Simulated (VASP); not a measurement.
Consider the following.

```xyz
2
Lattice="3.7300 -1.9098 0.0164 3.7300 1.9099 -0.0218 2.7545 -0.0316 3.1581" Properties=species:S:1:pos:R:3 pbc="T T T"
As     2.3196    -0.0072     0.7159
As     7.8950    -0.0244     2.4368
```

Level of theory: PBE GGA, VASP's PBE PAW potentials (set 64) (plane waves; VASP 6.6.1). Run with 480 eV cut-off, 10×10×10 Γ-centred mesh, first-order Methfessel-Paxton smearing of 0.10 eV, potentials As.

Question: Which forces act on the atoms, in eV/Å?

Answer: 
| atom | Fx | Fy | Fz |
|---|---|---|---|
| As1 | -0.005 | 0.077 | 0.006 |
| As2 | 0.005 | -0.077 | -0.006 |

Question: Give the stress tensor in GPa (positive for a compressed cell).

Answer: 
```
0.08  0.59  0.06
0.59  0.02  1.21
0.06  1.21  0.03
```
The pressure is its mean diagonal, 0.05 GPa.

The compound is As in the a7 structure. This cell was strained or had an atom moved on purpose.
